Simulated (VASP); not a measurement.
# A VASP study of YNiI (PBEsol): structure first, properties next

What structure does YNiI take at this level, and what are its properties? The steps: relaxing cell and atoms (PBEsol), second relaxation, single point with fields (PBEsol), bands along the symmetry lines (PBEsol), density of states (PBEsol), volume scan with PBEsol, fit for PBEsol, elastic tensor by finite strains (PBEsol) and independent-particle dielectric function (PBEsol). The cell is invented: other elements were put on sites of a known structure type. It may not be a known or stable phase.

Calculated with VASP 6.6.1; PBEsol, spin-polarised from a ferromagnetic start (one magnetic atom a cell); plane waves and PAW (Y_sv, Ni, I); invented cell.

**1. The structure**

Before any relaxation, the start is as follows. Symmetry: P-6m2, No. 187, hexagonal system. The conventional cell has a = 4.560 Å, b = 4.560 Å, c = 4.694 Å, α = 90.00°, β = 90.00°, γ = 120.00°. Nearest to Y lie 6 Ni at 3.53 Å and 6 I at 3.53 Å. Nearest to Ni lie 3 I at 2.63 Å. Nearest to I lie 3 Ni at 2.63 Å and 6 Y at 3.53 Å. Farther neighbours and most contacts between anions are not listed.

As a file:

```xyz
3
Lattice="4.5598 0.0000 0.0000 -2.2799 3.9489 0.0000 0.0000 0.0000 4.6941" Properties=species:S:1:pos:R:3 pbc="T T T"
Y     0.0000    0.0000    0.0000
Ni    0.0000    2.6326    2.3471
I     2.2799    1.3163    2.3471
```

**2. Relaxing cell and atoms (PBEsol)**

The start need not lie at this functional's minimum. ISIF = 3 frees volume, shape and positions, and EDIFFG sets the threshold on forces and stress at which the search stops. PBEsol restores the gradient expansion of exchange and is tuned for the cells of solids.

The input, INCAR:

```
SYSTEM = YNiI
PREC = Accurate
ENCUT = 400
EDIFF = 1E-06
NELM = 100
ISMEAR = 0
SIGMA = 0.05
LREAL = .FALSE.
ALGO = Normal
GGA = PS
ISPIN = 2
MAGMOM = 0 1 0
LMAXMIX = 4
LORBIT = 11
LWAVE = .FALSE.
LCHARG = .FALSE.
IBRION = 2
NSW = 60
ISIF = 3
EDIFFG = -0.01
```

The input, POSCAR:

```
YNiI
1.0
    4.5597633400      0.0000000000      0.0000000000
   -2.2798816700      3.9488708900      0.0000000000
    0.0000000000      0.0000000000      4.6941196200
Y Ni I
1 1 1
Direct
    0.0000000000      0.0000000000      0.0000000000
    0.3333333300      0.6666666700      0.5000000000
    0.6666666700      0.3333333300      0.5000000000
```

The input, KPOINTS:

```
Automatic mesh
0
Gamma
6 6 5
0 0 0
```

PAW data sets: Y_sv, Ni and I (PBE family, release 64).

Started as:

```console
mpirun -np 1 vasp_std
```

The log of the run:

```text
[banner, memory and clock lines left out]
running    1 mpi-ranks, on    1 nodes
 distrk:  each k-point on    1 cores,    1 groups
 distr:  one band on    1 cores,    1 groups

 POSCAR found type information on POSCAR Y NiI
 POSCAR found :  3 types and       3 ions
|                                                                             |
|               ----> ADVICE to this user running VASP <----                  |
|                                                                             |
|     You enforced a specific xc type in the INCAR file but a different       |
|     [... a line on the potential file left out ...]
|     I HOPE YOU KNOW WHAT YOU ARE DOING!                                     |
|                                                                             |

 LDA part: xc-table for (Slater+PW92), standard interpolation
 POSCAR, INCAR and KPOINTS ok, starting setup
 FFT: planning ... GRIDC
 FFT: planning ... GRID_SOFT
 FFT: planning ... GRID
 WAVECAR not read
 entering main loop
       N       E                     dE             d eps       ncg     rms          rms(c)
DAV:   1     0.138730246308E+03    0.13873E+03   -0.10848E+04  1596   0.115E+03
DAV:   2    -0.545728718636E+01   -0.14419E+03   -0.14051E+03  1647   0.277E+02
DAV:   3    -0.148845609343E+02   -0.94273E+01   -0.92857E+01  2135   0.693E+01
DAV:   4    -0.153587934665E+02   -0.47423E+00   -0.47091E+00  2642   0.130E+01
DAV:   5    -0.153664444216E+02   -0.76510E-02   -0.76366E-02  2122   0.159E+00    0.182E+01
DAV:   6    -0.148666196883E+02    0.49982E+00   -0.38636E+00  2095   0.195E+01    0.113E+01
DAV:   7    -0.166999438702E+02   -0.18333E+01   -0.21748E+01  2600   0.362E+01    0.243E+01
DAV:   8    -0.145576227716E+02    0.21423E+01   -0.21402E+01  2453   0.324E+01    0.446E+00
DAV:   9    -0.145508234970E+02    0.67993E-02   -0.35405E-01  2299   0.514E+00    0.137E+00
DAV:  10    -0.145525007438E+02   -0.16772E-02   -0.20829E-02  2268   0.773E-01    0.559E-01
DAV:  11    -0.145525465515E+02   -0.45808E-04   -0.28818E-03  2390   0.484E-01    0.143E-01
DAV:  12    -0.145525671149E+02   -0.20563E-04   -0.37957E-04  2229   0.179E-01    0.728E-02
DAV:  13    -0.145525661385E+02    0.97639E-06   -0.29486E-05  2406   0.558E-02    0.229E-02
DAV:  14    -0.145525632968E+02    0.28418E-05   -0.12809E-05  2125   0.238E-02    0.125E-02
DAV:  15    -0.145525631616E+02    0.13512E-06   -0.28076E-06  1271   0.150E-02
   1 F= -.14552563E+02 E0= -.14550657E+02  d E =-.145526E+02  mag=    -0.0001
 curvature:   0.00 expect dE= 0.000E+00 dE for cont linesearch  0.000E+00
 trial: gam= 0.00000 g(F)=  0.255E-43 g(S)=  0.207E+01 ort = 0.000E+00 (trialstep = 0.100E+01)
 search vector abs. value=  0.207E+01
 bond charge predicted
       N       E                     dE             d eps       ncg     rms          rms(c)
DAV:   1    -0.720389637711E+02   -0.57486E+02   -0.75054E+02  1924   0.254E+02    0.841E+01
DAV:   2    -0.116112472309E+03   -0.44074E+02   -0.15441E+03  2129   0.437E+02    0.185E+02
DAV:   3    -0.554284885846E+02    0.60684E+02   -0.26169E+02  2052   0.121E+02    0.384E+01
DAV:   4    -0.193044892205E+02    0.36124E+02   -0.74768E+01  2130   0.227E+02    0.236E+01
DAV:   5    -0.156350998163E+02    0.36694E+01   -0.48871E+01  2452   0.999E+01    0.221E+01
DAV:   6    -0.156917212291E+02   -0.56621E-01   -0.73192E+00  2124   0.168E+01    0.189E+01
DAV:   7    -0.158673494012E+02   -0.17563E+00   -0.53735E+00  2242   0.250E+01    0.163E+01
DAV:   8    -0.162455605573E+02   -0.37821E+00   -0.85731E+00  2264   0.332E+01    0.959E+00
DAV:   9    -0.157081300629E+02    0.53743E+00   -0.37018E+00  2326   0.204E+01    0.447E+00
DAV:  10    -0.157099872295E+02   -0.18572E-02   -0.80709E-02  2146   0.218E+00    0.282E+00
DAV:  11    -0.157059031055E+02    0.40841E-02   -0.12537E-01  2444   0.347E+00    0.211E+00
DAV:  12    -0.157050431487E+02    0.85996E-03   -0.54312E-02  2584   0.254E+00    0.551E-01
DAV:  13    -0.157049006255E+02    0.14252E-03   -0.28285E-03  2209   0.530E-01    0.224E-01
DAV:  14    -0.157048989014E+02    0.17241E-05   -0.66944E-04  2476   0.266E-01    0.125E-01
DAV:  15    -0.157048815433E+02    0.17358E-04   -0.11539E-04  2438   0.107E-01    0.955E-02
DAV:  16    -0.157048808878E+02    0.65551E-06   -0.58505E-06  1861   0.184E-02
   2 F= -.15704881E+02 E0= -.15704502E+02  d E =-.115232E+01  mag=    -0.0000
[... from here on, the cycles between the ionic steps are left out ...]
   3 F= -.15719837E+02 E0= -.15719498E+02  d E =-.116727E+01  mag=     0.0000
   4 F= -.15772230E+02 E0= -.15771922E+02  d E =-.523929E-01  mag=    -0.0000
   5 F= -.15809646E+02 E0= -.15809355E+02  d E =-.898086E-01  mag=     0.0000
   6 F= -.15812524E+02 E0= -.15812024E+02  d E =-.926868E-01  mag=    -0.0000
   7 F= -.15814569E+02 E0= -.15814295E+02  d E =-.204489E-02  mag=     0.0000
   8 F= -.15817531E+02 E0= -.15817086E+02  d E =-.500730E-02  mag=     0.0000
   9 F= -.15817488E+02 E0= -.15817085E+02  d E =-.496402E-02  mag=     0.0000
  10 F= -.15817519E+02 E0= -.15817100E+02  d E =-.499504E-02  mag=    -0.0000
  11 F= -.15817530E+02 E0= -.15817096E+02  d E =-.500567E-02  mag=    -0.0000
  12 F= -.15818590E+02 E0= -.15818200E+02  d E =-.106005E-02  mag=    -0.0000
  13 F= -.15818959E+02 E0= -.15818551E+02  d E =-.142917E-02  mag=     0.0000
  14 F= -.15818848E+02 E0= -.15818412E+02  d E =-.131858E-02  mag=     0.0000
  15 F= -.15819046E+02 E0= -.15818624E+02  d E =-.151603E-02  mag=     0.0000
  16 F= -.15818935E+02 E0= -.15818413E+02  d E =0.110236E-03  mag=     0.0000
 trial-energy change:    0.000110  1 .order    0.000322   -0.001162    0.001806
 step:   0.7656(harm=  0.6012)  dis= 0.00000  next Energy=   -15.819361 (dE=-0.316E-03)
 bond charge predicted
       N       E                     dE             d eps       ncg     rms          rms(c)
DAV:   1    -0.158285080956E+02   -0.95733E-02   -0.13272E-01  1814   0.408E+00    0.101E+00
DAV:   2    -0.158686092948E+02   -0.40101E-01   -0.58790E-01  2100   0.807E+00    0.229E+00
DAV:   3    -0.158194988438E+02    0.49110E-01   -0.36300E-01  2088   0.631E+00    0.271E-01
DAV:   4    -0.158193200631E+02    0.17878E-03   -0.81303E-03  2172   0.590E-01    0.173E-01
DAV:   5    -0.158193086661E+02    0.11397E-04   -0.34061E-04  2218   0.145E-01    0.118E-01
DAV:   6    -0.158193151703E+02   -0.65042E-05   -0.12809E-04  2729   0.748E-02    0.255E-02
DAV:   7    -0.158193158702E+02   -0.69986E-06   -0.12047E-05  2229   0.293E-02    0.122E-02
DAV:   8    -0.158193165760E+02   -0.70581E-06   -0.40788E-06  1887   0.171E-02
  17 F= -.15819317E+02 E0= -.15818838E+02  d E =-.271015E-03  mag=    -0.0000
 curvature:  -0.29 expect dE=-0.343E-05 dE for cont linesearch -0.240E-05
 trial: gam= 0.00000 g(F)=  0.971E-44 g(S)=  0.117E-04 ort =-0.790E-04 (trialstep = 0.138E+01)
 search vector abs. value=  0.117E-04
 reached required accuracy - stopping structural energy minimisation
```

Wall time 10 min (1 MPI rank of AMD EPYC 7R43, shared host); peak memory 0.26 GiB.

Lines that name or quote the potential files are left out of all logs, and their timing lines are given in words.

From OUTCAR (step 2):

```text
ion  position               nearest neighbor table
   1  0.000  0.000  0.000-   2 3.53   3 3.53   2 3.53   3 3.53   3 3.53   3 3.53   2 3.53   2 3.53
                             3 3.53   3 3.53   2 3.53   2 3.53
   2  0.333  0.667  0.500-   3 2.63   3 2.63   3 2.63   1 3.53   1 3.53   1 3.53   1 3.53   1 3.53
                             1 3.53
   3  0.667  0.333  0.500-   2 2.63   2 2.63   2 2.63   1 3.53   1 3.53   1 3.53   1 3.53   1 3.53
                             1 3.53

  LATTYP: Found a hexagonal cell.
 ALAT       =     4.5597633400
 C/A-ratio  =     1.0294656257

 Subroutine GETGRP returns: Found 12 space group operations
 (whereof 12 operations were pure point group operations)

The static configuration has the point symmetry D_3h.

 Found     21 irreducible k-points:

   k-points           NKPTS =     21   k-points in BZ     NKDIM =     21   number of bands    NBANDS=     19

   dimension x,y,z NGX =    30 NGY =   30 NGZ =   32
   dimension x,y,z NGXF=    60 NGYF=   60 NGZF=   64

   ENCUT  =  400.0 eV  29.40 Ry    5.42 a.u.   7.44  7.44  7.65*2*pi/ulx,y,z

   NELECT =      28.0000    total number of electrons

 k-points in reciprocal lattice and weights: Automatic mesh
   0.00000000  0.00000000  0.00000000       0.006
   0.16666667  0.00000000  0.00000000       0.033
   0.33333333  0.00000000  0.00000000       0.033
   0.50000000 -0.00000000  0.00000000       0.017
   0.16666667  0.16666667  0.00000000       0.033
   0.33333333  0.16666667  0.00000000       0.067
   0.33333333  0.33333333  0.00000000       0.011
   0.00000000  0.00000000  0.20000000       0.011
   0.16666667  0.00000000  0.20000000       0.067
[...]
0.33333333  0.16666667  0.40000000       0.133
   0.33333333  0.33333333  0.40000000       0.022

 average (electrostatic) potential at core
       1 -32.4424       2 -82.7643       3 -90.1657

 E-fermi :   8.6745

 spin component 1
 k-point     1 :       0.0000    0.0000    0.0000
  band No.  band energies     occupation
    ...
     11       6.4144      1.00000
     12       6.6701      1.00000
     13       7.0081      1.00000
     14       7.0081      1.00000
     15       8.6555      0.70409
     16      10.5627      0.00000
     17      10.5627      0.00000
     18      10.6030      0.00000
     19      10.6030      0.00000

 k-point     2 :       0.1667    0.0000    0.0000
  band No.  band energies     occupation
    ...
     10       6.3661      1.00000
     11       6.4916      1.00000
     12       6.4965      1.00000
     13       6.8438      1.00000
     14       7.4861      1.00000
     15       8.9414      0.00000
     16       9.8683      0.00000
     17      10.3803      0.00000
     18      10.6143      0.00000
     19      10.9590      0.00000

 k-point     3 :       0.3333    0.0000    0.0000
  band No.  band energies     occupation
    ...
     10       6.1216      1.00000
     11       6.2730      1.00000
     12       6.4709      1.00000
     13       6.8073      1.00000
     14       7.6921      1.00000
     15       9.6777      0.00000
     16      10.4601      0.00000
     17      10.5348      0.00000
     18      10.6346      0.00000
     19      10.9603      0.00000

 k-point     4 :       0.5000   -0.0000    0.0000
  band No.  band energies     occupation
    ...
     10       6.1714      1.00000
     11       6.2282      1.00000
     12       6.2724      1.00000
     13       7.0475      1.00000
     14       7.6916      1.00000
     15      10.4128      0.00000
     16      10.5775      0.00000
     17      10.5992      0.00000
     18      10.6439      0.00000
     19      10.7742      0.00000

 k-point     5 :       0.1667    0.1667    0.0000
  band No.  band energies     occupation
    ...
     10       6.1114      1.00000
     11       6.3637      1.00000
     12       6.5248      1.00000
     13       6.6642      1.00000
     14       8.1434      1.00000
     15       9.1022      0.00000
     16       9.9591      0.00000
     17      10.2299      0.00000
     18      10.7698      0.00000
     19      11.5917      0.00000

 k-point     6 :       0.3333    0.1667    0.0000
  band No.  band energies     occupation
    ...
     10       6.1006      1.00000
     11       6.3162      1.00000
     12       6.3525      1.00000
     13       7.0261      1.00000
     14       8.2326      1.00000
     15       9.4163      0.00000
     16       9.5462      0.00000
     17      10.5613      0.00000
     18      11.4902      0.00000
     19      11.9621      0.00000

  Total        0.0187286      0.0187286      0.0048532     -0.0000000     -0.0000000      0.0000000
  in kB        0.4918008      0.4918008      0.1274428     -0.0000000     -0.0000000      0.0000000
  external PRESSURE =       0.3703482 kB  Pullay stress =       0.0000000 kB

  energy-cutoff  :      400.00
  volume of cell :       61.01
      direct lattice vectors                 reciprocal lattice vectors
     4.278005495 -0.000000000 -0.000000000     0.233753790  0.134957814 -0.000000000
    -2.139002747  3.704861438  0.000000000     0.000000000  0.269915628 -0.000000000
     0.000000000  0.000000000  3.849583594     0.000000000 -0.000000000  0.259768356

 POSITION                                       TOTAL-FORCE (eV/Angst)
 -----------------------------------------------------------------------------------
      0.00000      0.00000      0.00000         0.000000      0.000000      0.000000
     -0.00000      2.46991      1.92479        -0.000000     -0.000000      0.000000
      2.13900      1.23495      1.92479        -0.000000     -0.000000     -0.000000
 -----------------------------------------------------------------------------------
    total drift:                               -0.000004      0.000002     -0.000000

  FREE ENERGIE OF THE ION-ELECTRON SYSTEM (eV)
  ---------------------------------------------------
  free  energy   TOTEN  =       -15.8193165760 eV

  energy  without entropy=      -15.8183601376  energy(sigma->0) =      -15.81883836

 reached required accuracy - stopping structural energy minimisation

 total charge
# of ion       s       p       d       f       tot
--------------------------------------------------
    1        2.171   6.257   1.107   0.041   9.577
    2        0.421   0.445   8.541   0.000   9.407
    3        1.487   2.677   0.204   0.000   4.368
--------------------------------------------------
tot          4.078   9.379   9.853   0.041  23.351

 magnetization (x)
# of ion       s       p       d       f       tot
--------------------------------------------------
    1        0.000  -0.000  -0.000  -0.000   0.000
    2       -0.000   0.000   0.000   0.000   0.000
    3       -0.000  -0.000  -0.000   0.000  -0.000
--------------------------------------------------
tot          0.000  -0.000  -0.000  -0.000   0.000

[... 5 further parts left out ...]
```

CONTCAR:

```
YNiI
   1.00000000000000
     4.2780054948368544   -0.0000000000000000   -0.0000000000000000
    -2.1390027474184272    3.7048614378842251    0.0000000000000000
     0.0000000000000000    0.0000000000000000    3.8495835942957108
  Y               Ni              I
     1     1     1
Direct
     0.0000000000000000    0.0000000000000000    0.0000000000000000
     0.3333333300000021    0.6666666699999979    0.5000000000000000
     0.6666666699999979    0.3333333300000021    0.5000000000000000
```

The moments of the start collapse, so the state is non-magnetic; other starts or orders were not tried. The k-mesh is coarse for a metal. LASPH is off, so gradient terms of the non-spherical density inside the spheres are left out; for open d or f shells this can shift gaps and moments. The PAW data sets were made with PBE, which is usual practice but a small mismatch for other functionals. After so large a change of volume the plane waves of the start cell no longer fit, so the final stress carries a basis-set error. The run keeps the 12 symmetry operations of its start, so it cannot find a distortion of lower symmetry.

Step by step:

```csv
step,energy less that of the first step (eV),largest force (eV/Å),pressure (GPa),volume (Å³)
1,0.0000,0.0000,-12.43,84.52
2,-1.1523,0.0000,2.70,60.51
3,-1.1673,0.0000,-0.14,62.32
4,-1.2197,0.0000,0.15,61.63
5,-1.2571,0.0000,0.87,60.57
6,-1.2600,0.0000,1.35,60.13
7,-1.2620,0.0000,-1.26,62.05
8,-1.2650,0.0000,0.04,61.21
9,-1.2649,0.0000,-0.29,61.33
10,-1.2650,0.0000,-0.35,61.28
11,-1.2650,0.0000,-0.28,61.25
12,-1.2660,0.0000,-0.26,61.27
13,-1.2664,0.0000,-0.26,61.28
14,-1.2663,0.0000,-0.39,61.31
15,-1.2665,0.0000,-0.33,61.30
16,-1.2664,0.0000,0.52,60.73
17,-1.2668,0.0000,0.04,61.01
```

```csv
cell as run,before,after,change
a (Å),4.560,4.278,-6.2 %
b (Å),4.560,4.278,-6.2 %
c (Å),4.694,3.850,-18.0 %
volume (Å³/atom),28.17,20.34,-27.8 %
```

Final coordinates:

```xyz
3
Lattice="4.2780 0.0000 0.0000 -2.1390 3.7049 0.0000 0.0000 0.0000 3.8496" Properties=species:S:1:pos:R:3 pbc="T T T"
Y     0.0000    0.0000    0.0000
Ni    0.0000    2.4699    1.9248
I     2.1390    1.2350    1.9248
```

Numbers from this step:

```yaml
electrons: 28
bands: 19
irreducible_k_points: 21
symmetry_operations: 12
free_energy_toten: -15.82 eV
energy_at_zero_smearing: -15.82 eV
fermi_energy: 8.675 eV
pressure: 0.03703 GPa
metallic: yes
scf_cycles_over_all_ionic_steps: 152
```

The spin moment in the PAW sphere vanishes on all atoms.

It ends with forces that vanish by symmetry and a pressure of 0.04 GPa.

[end of part 1 of 5]

[Lines on the potential files, build, host, timing and source positions are cut from VASP's logs without a mark.]

[Logs are printed without paths, hosts, clocks, repeated set-up lines and the standing remarks that a program may print on its own settings, such as how far it seeks lower states.]

[Hosts, paths, dates, database ids (printed as entryN), source tags and the programs' standing remarks are cut or masked in the printed files.]

[A measured line is paired with the nearest computed mode of its activity, which favours agreement.]

[In band tables of VASP the shares of atoms and orbitals are scaled to a sum of 1 inside the atoms' spheres.]
